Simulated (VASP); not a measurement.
Output of a VASP run:

OSZICAR:
```
       N       E                     dE             d eps       ncg     rms          rms(c)
DAV:   1     0.112588947870E+03    0.11259E+03   -0.88933E+03   704   0.771E+02
DAV:   2    -0.916839013018E+01   -0.12176E+03   -0.12054E+03   680   0.201E+02
DAV:   3    -0.212276863234E+02   -0.12059E+02   -0.12043E+02   992   0.554E+01
DAV:   4    -0.213908649640E+02   -0.16318E+00   -0.16309E+00   704   0.699E+00
DAV:   5    -0.213989137457E+02   -0.80488E-02   -0.80486E-02   912   0.987E-01    0.127E+01
DAV:   6    -0.196335075705E+02    0.17654E+01   -0.82805E+00   616   0.146E+01    0.508E+00
DAV:   7    -0.195790723130E+02    0.54435E-01   -0.50388E-01   688   0.414E+00    0.209E+00
DAV:   8    -0.195777087470E+02    0.13636E-02   -0.81487E-02   736   0.169E+00    0.472E-01
DAV:   9    -0.195772062234E+02    0.50252E-03   -0.69562E-03   752   0.636E-01    0.199E-01
DAV:  10    -0.195766210390E+02    0.58518E-03   -0.11605E-03   832   0.229E-01    0.724E-02
DAV:  11    -0.195764582968E+02    0.16274E-03   -0.10847E-04   664   0.538E-02    0.272E-02
DAV:  12    -0.195763172828E+02    0.14101E-03   -0.29757E-04   696   0.666E-02    0.232E-02
DAV:  13    -0.195764110025E+02   -0.93720E-04   -0.77791E-05   632   0.398E-02    0.138E-02
DAV:  14    -0.195764340745E+02   -0.23072E-04   -0.19126E-05   696   0.162E-02    0.107E-02
DAV:  15    -0.195765127180E+02   -0.78644E-04   -0.97894E-06   640   0.125E-02    0.414E-03
DAV:  16    -0.195765369819E+02   -0.24264E-04   -0.22472E-06   568   0.518E-03    0.385E-03
DAV:  17    -0.195765957127E+02   -0.58731E-04   -0.46761E-06   520   0.639E-03    0.982E-04
DAV:  18    -0.195766129391E+02   -0.17226E-04   -0.13759E-06   528   0.311E-03    0.429E-04
DAV:  19    -0.195766179696E+02   -0.50306E-05   -0.34099E-07   480   0.158E-03    0.295E-04
DAV:  20    -0.195766190097E+02   -0.10401E-05   -0.73864E-08   416   0.784E-04    0.479E-05
DAV:  21    -0.195766191021E+02   -0.92356E-07   -0.76752E-09   304   0.309E-04
   1 F= -.19576619E+02 E0= -.19575768E+02  d E =-.170252E-02
```

OUTCAR:
```
------------------------ aborting loop because EDIFF is reached ----------------------------------------
  FORCE on cell =-STRESS in cart. coord.  units (eV):
  Direction    XX          YY          ZZ          XY          YZ          ZX
  --------------------------------------------------------------------------------------
  Total       -1.0478922     -1.0478924      0.0161673      0.0000000      0.0000000      0.0000000
  in kB       -7.5840062     -7.5840076      0.1170092      0.0000000      0.0000000      0.0000000
  external PRESSURE =      -5.0170015 kB  Pullay stress =       0.0000000 kB
  volume of cell :      221.37
      direct lattice vectors                 reciprocal lattice vectors
     3.866362000  0.000000000  0.000000000     0.258641069  0.149326478  0.000000000
    -1.933181000  3.348368000  0.000000000     0.000000000  0.298652956  0.000000000
     0.000000000  0.000000000 17.099870000     0.000000000  0.000000000  0.058479977
  FREE ENERGIE OF THE ION-ELECTRON SYSTEM (eV)
  ---------------------------------------------------
  free  energy   TOTEN  =       -19.5766191021 eV

  energy  without entropy=      -19.5749165862  energy(sigma->0) =      -19.57576784
```
(Selected blocks of OUTCAR.)

File POSCAR:
```
ZrSe2
1
    3.8663620000     0.0000000000     0.0000000000
   -1.9331810000     3.3483680000     0.0000000000
    0.0000000000     0.0000000000    17.0998700000
Zr Se
1 2
Direct
  0.0000000000   0.0000000000   0.5000000000
  0.3333330000   0.6666670000   0.5906400000
  0.6666670000   0.3333330000   0.4093600000
```

**Question.** Write an INCAR and KPOINTS that could have produced this output.

**Answer.** This is not unique; one that fits is the input of the run itself, PBE GGA, plane waves, VASP's PBE PAW potentials (set 64).

**INCAR**
```
LREAL  =  .FALSE.   ! projection in real space or not
EDIFF  =  1E-6   ! SCF stop (eV)
GGA  =  PE
LASPH  =  .TRUE.   ! aspherical one-centre terms
NELM  =  100   ! most electronic steps
LMAXMIX  =  4
PREC  =  Accurate
LWAVE  =  .FALSE.
ISMEAR  =  -1
ALGO  =  Normal   ! blocked Davidson
ENCUT  =  300   ! plane-wave cut-off (eV)
SYSTEM  =  ZrSe2
SIGMA  =  0.1   ! width (eV)
LCHARG  =  .FALSE.
ISIF  =  2   ! forces and stress, cell fixed
```

**KPOINTS**
```
Automatic mesh
0
Gamma
7 7 1
0.5 0.5 0
```

POTCAR, in this order: Zr_sv Se (PBE.64 set). Program: vasp_std.

At this cut-off the stress carries a Pulay error, which pulls relaxed volumes low. The cell holds a wide vacuum, so values per volume refer to the whole cell.

The cell is a sheet with vacuum, built from a generated structure.
